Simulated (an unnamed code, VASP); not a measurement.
# Cross-check of WSe2 between VASP and the unnamed code, part 2 of 2

One calculation is typed for both programs; each brings its own data sets. How far apart do they land? The cell is taken from a series of runs on this material, whose earlier steps may have relaxed, scaled, displaced or heated it; both programs get it as it stands.

VASP 6.6.1 and the unnamed code.

So far: The starting structure; VASP: zone-centre phonons, PBEsol with D3(BJ).

### 3. The unnamed code: zone-centre phonons, PBEsol with D3(BJ)

Level of this step: the unnamed code beside VASP: Kohn-Sham DFT, plane waves, PBEsol with D3(BJ) (unnamed code).

The unnamed code runs on its PAW soft_1 files.

The same cell, functional and mesh now go to the unnamed code, which takes its cutoff from its data sets.

Contents of input.yaml:

```yaml
crystal:
  lattice:
    - [3.2353641047, 0.0, 0.0]
    - [-1.6176820523, 2.8019075052, 0.0]
    - [0.0, 0.0, 43.44003464]
  atoms:
    - { symbol: W, position: [0.3333333333, 0.6666666667, 0.2256647761] }
    - { symbol: Se, position: [0.6666666667, 0.3333333333, 0.1869695195] }
    - { symbol: Se, position: [0.6666666667, 0.3333333333, 0.2643756176] }
    - { symbol: W, position: [0.6666666667, 0.3333333333, 0.368717807] }
    - { symbol: Se, position: [0.3333333333, 0.6666666667, 0.3300069655] }
    - { symbol: Se, position: [0.3333333333, 0.6666666667, 0.4074130637] }
  periodic: [true, true, false]
kpoints:
  mp_grid: { grid: [9, 9, 1] }
hamiltonian:
  xc: pbesol
  dispersion: d3bj
  pseudopotentials: { kind: paw, paw: { folder: soft_1 }, xc_functional: pbe }
scf:
  occupations: { method: fixed }
output:
  eigenvalues: true
phonons:
  method: dfpt
```

Started as:

```sh
dft run input.yaml --threads 8 --pin off --max-ram 20480MiB --backend cpu --events-out ev --progress --plain --runs-dir out
```

Numbers of over 12 decimals in the logs are rounded to 6 here.

Output:

```text
Warning: crystal.symmetry: narrowed to the stabiliser of the run's FFT grids — unitary ops 12 → 6. A phonons.method: dfpt run fills in the rows of the dynamical matrix that it does not solve by its symmetry operations, which is exact only for operations that map its FFT grids onto themselves: filled in by any other, the frequencies could depend on the order in which like atoms are typed, or, by more than the grids' own error, on where the crystal sits among the grids' points. Excluded: 6 operations. The run can therefore solve more perturbations, solve them on more k-points, or both, and cost more. [rest of the remark cut]
Engine: dft, aarch64-unknown-linux-gnu
Pseudopotentials: kind: paw
Pseudopotential: W, paw, valence charge 14, recommended cutoff 420 eV (normal), soft_1/W.paw
Pseudopotential: Se, paw, valence charge 16, recommended cutoff 420 eV (normal), soft_1/Se.paw
Functional definition: PBEsol
  exchange = pbesol_x
  correlation = pbesol_c
Crystal: 6 atoms, lattice volume = 393.792 Å³
Basis set: ecut = 420 eV, 7813 PW (Γ), exchange–correlation on 48×48×600 points (8 copies of the dense FFT grid, shifted against one another)
Bands: 56, of which v1, the nominal top of the filled ones, is band 46 counted from 1 (45 counted from 0)
Symmetry: 12 space group operations
k-points: 25 of 81 (irreducible under 2 space group operations, time reversal used)
Non-local potential: W, projectors of the file, l = 0: 3, l = 1: 2, l = 2: 2, l = 3: 1
Non-local potential: Se, projectors of the file, l = 0: 2, l = 1: 2, l = 2: 3, l = 3: 1
PAW form: soft (Blöchl's): semilocal exchange-correlation on the pseudo side does not see the compensation charge
PAW frozen core: W, regenerated for the run's functional, and the local potential with it (the file was generated under x = pbe(κ = 0.804, μ = 0.219515), c = pbe(β = 0.066725))
PAW frozen core: Se, regenerated for the run's functional, and the local potential with it (the file was generated under x = pbe(κ = 0.804, μ = 0.219515), c = pbe(β = 0.066725))
PAW one-centre angular grid: W, 590 points (default); XC on 64 Gauss nodes
PAW one-centre angular grid: Se, 590 points (default); XC on 64 Gauss nodes
Initial density: superposition of atomic densities (neutral atoms: chi_scale 0, normalization atom)
Initial wavefunctions: pseudopotential atomic-orbital guess
Functional: x = pbesol(κ = 0.804, μ = 0.123457), c = pbesol(β = 0.046)
iter 1 solved again at ethr=2.74e-3 eV; its pass at ethr=3.10e-3 eV (dr2=2.52e0 eV) is discarded
SCF iter   1: F=—  HF=-42218.497394 eV  |F-HF|=—  |Δ(HF+E_count)|=         —  Δρ=1.87e-2  dr2=2.52e0  ethr=2.74e-3  ⟨swp⟩=1.6  Hψ=7772  notcnv=0  defer=152
preconditioner: auto → Resta (q_TF=auto, 2.141 Å⁻¹)  ε∞=2.5  [insulator: Δε(μ)=1.282 eV  Ē_g=9.301 eV  n_scr=28 (ndim 8)  ℏωp=11.2 eV  f_vac=0.695  ε∞_Penn≈2.5  vacuum switching on, ρ_ref=6.3e-3 e/Å³]
SCF iter   2: F=—  HF=-42217.898103 eV  |F-HF|=—  |Δ(HF+E_count)|=   5.99e-1  Δρ=1.07e-2  dr2=4.58e-1  ethr=2.74e-3  ⟨swp⟩=3.2  Hψ=2245  notcnv=0  defer=178
SCF iter   3: F=—  HF=-42217.833305 eV  |F-HF|=—  |Δ(HF+E_count)|=   6.48e-2  Δρ=5.38e-3  dr2=3.59e-1  ethr=4.98e-4  ⟨swp⟩=3.9  Hψ=2697  notcnv=0  defer=200
SCF iter   4: F=—  HF=-42217.781831 eV  |F-HF|=—  |Δ(HF+E_count)|=   5.15e-2  Δρ=1.69e-3  dr2=2.80e-2  ethr=3.90e-4  ⟨swp⟩=3.0  Hψ=1909  notcnv=0  defer=198
SCF iter   5: F=—  HF=-42217.784678 eV  |F-HF|=—  |Δ(HF+E_count)|=   2.85e-3  Δρ=1.12e-3  dr2=5.15e-2  ethr=3.04e-5  ⟨swp⟩=4.3  Hψ=2371  notcnv=0  defer=200
SCF iter   6: F=—  HF=-42217.780421 eV  |F-HF|=—  |Δ(HF+E_count)|=   4.26e-3  Δρ=2.40e-4  dr2=2.69e-4  ethr=3.04e-5  ⟨swp⟩=3.6  Hψ=1811  notcnv=0  defer=200
SCF iter   7: F=—  HF=-42217.780634 eV  |F-HF|=—  |Δ(HF+E_count)|=   2.13e-4  Δρ=8.39e-5  dr2=2.89e-5  ethr=2.93e-7  ⟨swp⟩=4.0  Hψ=3214  notcnv=0  defer=200
SCF iter   8: F=—  HF=-42217.780623 eV  |F-HF|=—  |Δ(HF+E_count)|=   1.09e-5  Δρ=1.78e-5  dr2=1.15e-6  ethr=3.15e-8  ⟨swp⟩=3.6  Hψ=2958  notcnv=0  defer=193
SCF iter   9: F=—  HF=-42217.780459 eV  |F-HF|=—  |Δ(HF+E_count)|=   1.65e-4  Δρ=7.99e-6  dr2=2.04e-7  ethr=1.25e-9  ⟨swp⟩=3.9  Hψ=3269  notcnv=0  defer=170
SCF iter  10: F=—  HF=-42217.780459 eV  |F-HF|=—  |Δ(HF+E_count)|=   7.98e-8  Δρ=2.08e-6  dr2=2.82e-8  ethr=2.22e-10  ⟨swp⟩=3.4  Hψ=2956  notcnv=0  defer=160
SCF iter  11: F=—  HF=-42217.780459 eV  |F-HF|=—  |Δ(HF+E_count)|=   4.36e-8  Δρ=3.81e-7  dr2=8.60e-10  ethr=3.07e-11  ⟨swp⟩=4.3  Hψ=3134  notcnv=0  defer=160
SCF iter  12: F=-42217.780459 eV  HF=-42217.780459 eV  |F-HF|=1.38e-9  |Δ(HF+E_count)|=   3.81e-9  Δρ=9.27e-8  dr2=6.53e-11  ethr=1.00e-12  ⟨swp⟩=29.7  Hψ=14813  notcnv=0
SCF 1 converged in 12 iterations: F = -42217.780459 eV  dr2 = 6.53e-11
  greatest PAW one-centre occupation: 1.000 electrons in one spin orbital (limit 2), on the Se atom at site 4 (counted from 0), in its partial waves of l = 2
DFPT response loops at Γ: preconditioner auto → none (the input reference at scf.mixing.eps_inf says where Resta's filter doesn't serve); β = 0.50; Broyden in place of MSR1
SCF converged after 12 iterations
Free energy (F): -42217.780459 eV
Harris-Foulkes:  -42217.780459 eV  (|F-HF|=1.38e-9)
Internal energy: -42217.780459 eV  (E = F + TS)
E sigma→0 (E₀):  -42217.780459 eV
Fermi energy:    -4.861643 eV
--- Per-component energies (eV) ---
  E_band       = -3318.968703
  E_kinetic    = 1294.232465
  E_local      = -594076.693153  (includes V_loc(G=0)·N_el)
  E_nonlocal   = -1455.890215
  E_hartree    = 296416.114461
  E_xc         = -873.545594
  E_vxc        = -828.176542  (∫ρ·V_xc dr)
  E_paw        = -25247.278123  (= ΣΔE_a)
  E_vpaw       = -1084.667951  (= ΣTr[D̂ρ^β])
  E_aug_tail   = -0.001161  (compensation charges beyond the density's cutoff)
  E_ewald      = 281723.083133
  E_disp       = -2.279795  (pairwise vdW)
  E_core_change = 4.477523  (= ΣΔE_core)
  E_smearing   = -0.000000  (= −TS)
  E_closure    = -0.000000  (closes the sum)
  Σ components = -42217.780459   (vs F -42217.780459, Δ=0.00e0)
--- Band table (eV; the first three rows and the last of 25) ---
  k-point 0: bands = [... 42 lower, -6.1871, -6.1871, -5.8292, -4.8616, -2.0383, -2.0383, -1.9512 (-1.9512°), -1.9512 (-1.9512°), ... 6 higher]
  k-point 1: bands = [... 42 lower, -6.3359, -6.1355, -5.8130, -5.1489, -2.5345, -2.4172, -2.3324, -2.2120, ... 6 higher]
  k-point 2: bands = [... 42 lower, -6.6831, -6.4799, -6.0570, -5.9468, -3.3092, -2.8620, -2.6189, -2.3977, ... 6 higher]
  k-point 24: bands = [... 42 lower, -6.9736, -6.7634, -5.8115, -5.7148, -3.5439, -2.8967, -2.4372, -2.1766, ... 6 higher]
  ° read free of the cell's end (the report's vacuum.weakly_bound_levels)
--- Phonons (Γ-DFPT): 12 representative perturbations + reference, on 25 of 81 k-points (Σ response iterations 53) ---
  ASR residual: 2.649e-4 → 0.000e0 eV/Å²; symmetrization residual: 4.926e-5 eV/Å²
  The last average, over the group as it would stand without the narrowing to the FFT grids, took up to 2.513e-5 eV/Å² of the zone centre's force constants
  pairwise dispersion correction: d3bj (s6 = 1.0, s8 = 2.9491, a1 = 0.4466, a2_bohr = 6.1742), with the weights of each atom's references fixed at the reference crystal's, and the forces and stress that the weights' published response gives there kept as a pressure on the atom's counted neighbours (hamiltonian.dispersion)
  ASR residual per site (eV/Å²): 2.65e-4 8.01e-6 4.40e-5 2.34e-4 1.50e-5 4.15e-5
  Γ frequencies (cm⁻¹): 0.00 0.00 0.00 23.58 23.58 38.78 175.15 175.15 176.95 176.95 249.30 249.30 249.47 249.47 250.08 254.00 311.63 312.73
  non-analytic LO–TO correction: not included (Born effective charges unavailable; polar crystals: no LO–TO splitting at Γ)
```

Elapsed: 2.3 min, on 8 threads of Arm Neoverse V1, shared host; peak memory 2.6 GiB.

### 4. Differences

Known differences besides the potentials themselves: fixed occupations in the unnamed code, narrow Gaussian smearing in VASP; the unnamed code cuts the interaction across the vacuum, VASP repeats the sheet without a dipole correction; the data sets hold 92 valence electrons in the unnamed code (on its PAW soft_1 files) and 36 in VASP; the cutoff is 420 eV in the unnamed code and 600 eV in VASP; the unnamed code makes its cores anew for this functional, VASP keeps those of its PBE data sets; the unnamed code takes the dispersion share of the force constants at frozen C6 weights, VASP differentiates the full forces; VASP uses finite displacements, the unnamed code perturbation theory. Total energies have different zeros and are not compared.

The two programs side by side:

```csv
quantity,unnamed code,VASP,difference
optical mode 1 to 2 (cm⁻¹),23.6,23.5,0.0
optical mode 3 (cm⁻¹),38.8,38.7,+0.1
optical mode 4 to 5 (cm⁻¹),175.2,175.8,-0.36 %
optical mode 6 to 7 (cm⁻¹),176.9,177.6,-0.35 %
optical mode 8 to 9 (cm⁻¹),249.3,250.0,-0.29 %
optical mode 10 to 11 (cm⁻¹),249.5,250.2,-0.29 %
optical mode 12 (cm⁻¹),250.1,252.7,-1.02 %
optical mode 13 (cm⁻¹),254.0,256.5,-0.98 %
optical mode 14 (cm⁻¹),311.6,312.4,-0.25 %
optical mode 15 (cm⁻¹),312.7,313.6,-0.27 %
```

Modes are paired by rising frequency, not by their patterns, so a pair may set unlike modes beside each other; they are those without the splitting of longitudinal modes. Where the cell holds vacuum, a pressure given here is an average over it and none of the material.

### 5. Results

| Quantity | Value |
| --- | --- |
| r.m.s. difference of the optical zone-centre modes, each program's sorted by frequency (zone-centre phonons, PBEsol with D3(BJ)) | 1.1 cm⁻¹ |
| difference in optical mode 12 (zone-centre phonons, PBEsol with D3(BJ)) | -1.0 % |

**Reading.** The r.m.s. difference of the optical zone-centre modes, each program's sorted by frequency is 1.1 cm⁻¹ (zone-centre phonons, PBEsol with D3(BJ)). The data sets hold unlike numbers of valence electrons (92 in the unnamed code and 36 in VASP), so part of the differences may come from the potentials. Among the rows given in per cent, the largest difference of the zone-centre phonons, PBEsol with D3(BJ) pair is in optical mode 12, -1.0 %. How closely two codes agree says nothing of how well the functional describes the real material.

[Lines on the potential files, build, host, timing and source positions are cut from VASP's logs without a mark.]

[Logs are printed without paths, hosts, clocks, repeated set-up lines and the standing remarks that a program may print on its own settings, such as how far it seeks lower states.]

[Hosts, paths, dates, database ids (printed as entryN), source tags and the programs' standing remarks are cut or masked in the printed files.]

[VASP runs that did not converge can be left out without a line of their own.]
